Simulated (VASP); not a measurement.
Level of theory: PBEsol GGA, VASP's PBE PAW potentials (set 64) (plane waves; VASP).

VASP input:

INCAR:
```
SYSTEM = SrS
PREC = Accurate; ENCUT = 400; LREAL = F
LASPH = T
EDIFF = 1E-6; NELM = 100; ALGO = Normal
LMAXMIX = 4
ISMEAR = 0; SIGMA = 0.05
GGA = PS
IBRION = 2; NSW = 60; ISIF = 3
EDIFFG = -0.01
LWAVE = F; LCHARG = F
```

KPOINTS:
```
Automatic mesh
0
G
6 6 6
```

### POSCAR
```
SrS
1
    0.0000000000     3.2400000000     3.2400000000
    3.2400000000     0.0000000000     3.2400000000
    3.2400000000     3.2400000000     0.0000000000
Sr S
1 1
Direct
  0.0000000000   0.0000000000   0.0000000000
  0.5000000000   0.5000000000   0.5000000000
```

POTCAR, in this order: Sr_sv S (PBE.64 set). Program: vasp_std.

The run wrote:

File OSZICAR:
```
       N       E                     dE             d eps       ncg     rms          rms(c)
DAV:   1     0.681285178352E+02    0.68129E+02   -0.62785E+03   384   0.960E+02
DAV:   2    -0.612258299990E+01   -0.74251E+02   -0.69386E+02   484   0.194E+02
DAV:   3    -0.104205368538E+02   -0.42980E+01   -0.42721E+01   512   0.451E+01
DAV:   4    -0.106209325830E+02   -0.20040E+00   -0.20020E+00   600   0.894E+00
DAV:   5    -0.106229043350E+02   -0.19718E-02   -0.19716E-02   516   0.957E-01    0.109E+01
DAV:   6    -0.101598613690E+02    0.46304E+00   -0.11211E+00   448   0.503E+00    0.753E+00
DAV:   7    -0.101536541105E+02    0.62073E-02   -0.27622E-01   592   0.298E+00    0.374E+00
DAV:   8    -0.101580882277E+02   -0.44341E-02   -0.41794E-02   456   0.141E+00    0.696E-01
DAV:   9    -0.101573208855E+02    0.76734E-03   -0.38328E-03   488   0.349E-01    0.192E-01
DAV:  10    -0.101578451448E+02   -0.52426E-03   -0.62729E-04   460   0.159E-01    0.420E-02
DAV:  11    -0.101578771543E+02   -0.32010E-04   -0.78010E-05   480   0.571E-02    0.144E-02
DAV:  12    -0.101578825368E+02   -0.53825E-05   -0.10584E-05   496   0.263E-02    0.162E-02
DAV:  13    -0.101578826208E+02   -0.84002E-07   -0.39221E-07   352   0.426E-03
   1 F= -.10157883E+02 E0= -.10157883E+02  d E =-.101579E+02
       N       E                     dE             d eps       ncg     rms          rms(c)
DAV:   1    -0.160919099808E+02   -0.59340E+01   -0.12741E+02   432   0.904E+01    0.321E+01
DAV:   2    -0.115484833535E+02    0.45434E+01   -0.75106E+00   392   0.232E+01    0.620E+00
DAV:   3    -0.105466128415E+02    0.10019E+01   -0.29863E+00   668   0.114E+01    0.556E+00
DAV:   4    -0.105442868811E+02    0.23260E-02   -0.30425E-01   728   0.360E+00    0.272E+00
DAV:   5    -0.105808042981E+02   -0.36517E-01   -0.11202E-01   628   0.196E+00    0.108E+00
DAV:   6    -0.105899816885E+02   -0.91774E-02   -0.88257E-03   596   0.644E-01    0.308E-01
DAV:   7    -0.105906699737E+02   -0.68829E-03   -0.11581E-03   700   0.241E-01    0.949E-02
DAV:   8    -0.105906542544E+02    0.15719E-04   -0.52105E-05   532   0.721E-02    0.171E-02
DAV:   9    -0.105906545074E+02   -0.25300E-06   -0.19909E-06   496   0.111E-02
   2 F= -.10590655E+02 E0= -.10590655E+02  d E =-.432772E+00
       N       E                     dE             d eps       ncg     rms          rms(c)
DAV:   1    -0.105908868666E+02   -0.23261E-03   -0.48703E-03   452   0.565E-01    0.123E-01
DAV:   2    -0.105907228459E+02    0.16402E-03   -0.40349E-04   504   0.162E-01    0.531E-02
DAV:   3    -0.105906717301E+02    0.51116E-04   -0.12518E-04   640   0.781E-02    0.452E-02
DAV:   4    -0.105906717336E+02   -0.34656E-08   -0.10053E-05   720   0.200E-02    0.261E-02
DAV:   5    -0.105906714174E+02    0.31617E-06   -0.10023E-05   596   0.180E-02    0.346E-03
DAV:   6    -0.105906714297E+02   -0.12302E-07   -0.22055E-07   240   0.424E-03
   3 F= -.10590671E+02 E0= -.10590671E+02  d E =-.432789E+00
```

**OUTCAR**
```
------------------------ aborting loop because EDIFF is reached ----------------------------------------
  FORCE on cell =-STRESS in cart. coord.  units (eV):
  Direction    XX          YY          ZZ          XY          YZ          ZX
  --------------------------------------------------------------------------------------
  Total       -0.0038313     -0.0038313     -0.0038313      0.0000000     -0.0000000      0.0000000
  in kB       -0.1149772     -0.1149772     -0.1149772      0.0000000     -0.0000000      0.0000000
  external PRESSURE =      -0.1149772 kB  Pullay stress =       0.0000000 kB
  volume of cell :       53.39
      direct lattice vectors                 reciprocal lattice vectors
     0.000000000  2.988635537  2.988635537    -0.167300427  0.167300427  0.167300427
     2.988635537  0.000000000  2.988635537     0.167300427 -0.167300427  0.167300427
     2.988635537  2.988635537  0.000000000     0.167300427  0.167300427 -0.167300427
 POSITION                                       TOTAL-FORCE (eV/Angst)
 -----------------------------------------------------------------------------------
      0.00000      0.00000      0.00000        -0.000000      0.000000     -0.000000
      2.98864      2.98864      2.98864         0.000000     -0.000000      0.000000
 -----------------------------------------------------------------------------------
    total drift:                               -0.000000      0.000000      0.000000
  FREE ENERGIE OF THE ION-ELECTRON SYSTEM (eV)
  ---------------------------------------------------
  free  energy   TOTEN  =       -10.5906714297 eV

  energy  without entropy=      -10.5906714297  energy(sigma->0) =      -10.59067143

 reached required accuracy - stopping structural energy minimisation
```
(Selected blocks of OUTCAR.)

**CONTCAR**
```
SrS
   1.00000000000000
     0.0000000000000000    2.9886355367155191    2.9886355367155191
     2.9886355367155191    0.0000000000000000    2.9886355367155191
     2.9886355367155191    2.9886355367155191    0.0000000000000000
  Sr              S
     1     1
Direct
     0.0000000000000000    0.0000000000000000    0.0000000000000000
     0.5000000000000000    0.5000000000000000    0.5000000000000000
```

**OUTCAR**
```
 val. band max:        1.9107155165   @ k =   0.0000   0.0000   0.0000

 cond. band min:       4.1890375392   @ k =   0.5000   0.5000   0.0000


 Fermi energy:         2.1476990947

 k-point     1 :       0.0000    0.0000    0.0000
  band No.  band energies     occupation
      1     -31.3875      2.00000
      2     -13.3660      2.00000
      3     -13.3660      2.00000
      4     -13.3660      2.00000
      5      -8.9545      2.00000
      6       1.9107      2.00000
      7       1.9107      2.00000
      8       1.9107      2.00000
      9       5.5048      0.00000
     10       6.2219      0.00000
     11       6.2219      0.00000
     12       6.2219      0.00000

 k-point     2 :       0.1667    0.0000    0.0000
  band No.  band energies     occupation
      1     -31.3823      2.00000
      2     -13.4884      2.00000
      3     -13.3724      2.00000
      4     -13.3724      2.00000
      5      -8.7332      2.00000
      6       1.0005      2.00000
      7       1.5505      2.00000
      8       1.5505      2.00000
      9       6.0603      0.00000
     10       6.6750      0.00000
     11       6.6750      0.00000
     12       6.8147      0.00000

 k-point     3 :       0.3333    0.0000    0.0000
  band No.  band energies     occupation
      1     -31.3717      2.00000
      2     -13.7094      2.00000
      3     -13.3852      2.00000
      4     -13.3852      2.00000
      5      -8.2943      2.00000
      6      -0.2351      2.00000
      7       0.9948      2.00000
      8       0.9948      2.00000
      9       6.4975      0.00000
     10       7.8651      0.00000
     11       7.8651      0.00000
     12       8.4084      0.00000

 k-point     4 :       0.5000    0.0000    0.0000
  band No.  band energies     occupation
      1     -31.3664      2.00000
      2     -13.8104      2.00000
      3     -13.3915      2.00000
      4     -13.3915      2.00000
      5      -8.0717      2.00000
      6      -0.7402      2.00000
...
```

Energy and stress use the plane-wave basis of the starting cell.

The structure was generated: SrS was put into the rock salt type (Fm-3m), which need not be its known phase. This run relaxes it. Symmetry was kept, so distortions that lower it aren't found.
